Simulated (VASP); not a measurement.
# ZnCH₄S: constrained RPA: how the levels kept from screening move one pair's Coulomb integrals

ZnCH₄S, molecule in box, 7 atoms in the cell. PBE, constrained RPA for the effective Coulomb interaction; PAW potentials C_GW, Zn_GW, S_GW, H_GW (PBE set).

Room added around the molecule (Å): 8; Target states: HOMO and LUMO; Empty bands asked for: 454; Cutoff of the response function (eV): 80.

## Input

INCAR.step1:
```
ENCUT    = 420            # plane-wave cutoff, eV
PREC     = Accurate       # precision mode
ISMEAR   = -1             # smearing method
SIGMA    = 0.02           # smearing width, eV
LASPH    = True           # aspherical terms in the spheres
EDIFF    = 1E-7           # SCF threshold, eV
GGA      = PE             # functional
ALGO     = Normal         # electronic algorithm
NELM     = 150            # most SCF steps
LWAVE    = True           # write WAVECAR
LCHARG   = False          # write CHGCAR
```

INCAR.step2, as INCAR.step1 but for:
```
- NELM = 150
+ NELM = 40
+ NELMIN = 12
+ NBANDS = 467
+ LOPTICS = True
```

INCAR.step3:
```
ENCUT    = 420            # plane-wave cutoff, eV
PREC     = Accurate       # precision mode
ISMEAR   = -1             # smearing method
SIGMA    = 0.02           # smearing width, eV
LASPH    = True           # aspherical terms in the spheres
GGA      = PE             # functional
ALGO     = CRPA           # electronic algorithm
NBANDS   = 468            # bands
ENCUTGW  = 80             # cutoff of the response function
PRECFOCK = Fast         
LOCALIZED_BASIS= BLOCH        
LWAVE    = False          # write WAVECAR
LCHARG   = False          # write CHGCAR
NTARGET_STATES= 13 14         
```

INCAR.step4, as INCAR.step3 but for:
```
+ NCRPA_BANDS = 13 14
```

INCAR.step5 to INCAR.step6 change the same tag again: NCRPA_BANDS = 12 13 14 15, 11 12 13 14 15 16.

KPOINTS:
```
k-points
0
Gamma
  1 1 1
```

POSCAR:
```
ZnH4CS
1.0
   12.6600000000      0.0000000000      0.0000000000
    0.0000000000     11.1500000000      0.0000000000
    0.0000000000      0.0000000000     10.6900000000
C Zn S H
1 1 1 4
Direct
    0.3866429700      0.5664753400      0.4633161900
    0.4957503900      0.4689327300      0.5387418100
    0.6172116900      0.3587713100      0.6257857800
    0.3157583000      0.5132645800      0.4458325600
    0.4138704600      0.6031031300      0.3742142200
    0.3657662000      0.6412286900      0.5244854900
    0.6842417000      0.3737578500      0.5294714700
```

Commands (each step's output is kept before the next begins):
```
cat potpaw_PBE.64/C_GW/POTCAR potpaw_PBE.64/Zn_GW/POTCAR potpaw_PBE.64/S_GW/POTCAR potpaw_PBE.64/H_GW/POTCAR > POTCAR
cp INCAR.step1 INCAR
mpirun -np 4 vasp_std > vasp.out
cp INCAR.step2 INCAR
mpirun -np 4 vasp_std > vasp.out
cp INCAR.step3 INCAR
mpirun -np 4 vasp_std > vasp.out
rm WFULL*.tmp
cp INCAR.step4 INCAR
mpirun -np 4 vasp_std > vasp.out
rm WFULL*.tmp
cp INCAR.step5 INCAR
mpirun -np 4 vasp_std > vasp.out
rm WFULL*.tmp
cp INCAR.step6 INCAR
mpirun -np 4 vasp_std > vasp.out
```

## Result

- Smallest screened Coulomb mean in the table (eV): 5.47
- Largest (eV): 5.65

The same integrals with different levels kept from screening:

| Transitions left out of the screening | Number of target states | Screened Coulomb mean (eV) | Screened exchange between states (eV) | Bare exchange between states (eV) |
|---|---|---|---|---|
| nothing | 2 | 5.47 | 0.10 | 0.14 |
| HOMO and LUMO (bands 13 to 14) | 2 | 5.48 | 0.10 | 0.14 |
| HOMO-1 to LUMO+1 (bands 12 to 15) | 2 | 5.54 | 0.10 | 0.14 |
| HOMO-2 to LUMO+2 (bands 11 to 16) | 2 | 5.65 | 0.11 | 0.14 |

Target levels:

| Band | Energy (eV) | Occupation |
|---|---|---|
| 13 | -5.65 | 1.00 |
| 14 | -1.04 | 0.00 |

VASP 6.6.1 took 231 s on 4 cores (Intel Xeon Platinum 8375C @ 2.90GHz (Ice Lake)), a shared host.
